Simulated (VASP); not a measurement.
Input:

```
HfS2
1.0
    1.82014    -3.15257     0.00000
    1.82014     3.15257     0.00000
    0.00000     0.00000     6.09846
Hf S
1 2
Direct
  0.00000   0.00000   0.00000
  0.33333   0.66667   0.23428
  0.66667   0.33333   0.76572
```

The numbers are results of r2SCAN meta-GGA with spin-orbit coupling, VASP's PBE PAW potentials (set 64) (plane waves; VASP), not measurements. Numerical set-up: 400 eV cut-off, 6×6×4 Γ-centred mesh, Gaussian smearing of 0.050 eV, potentials Hf_pv S.

Problem. What does the run give for the energy per atom (σ→0), band gap (over mesh and band path) with the smallest direct gap where there is one?

Solution. 
- band gap (over mesh and band path) = 1.50 eV
- smallest direct gap (over mesh and band path) = 2.30 eV
- energy per atom (σ→0) = -22.419 eV/atom

The absolute energy has meaning only against runs of the same code, potentials and settings.

The compound is HfS2 in the 1T layered structure. It was relaxed first.
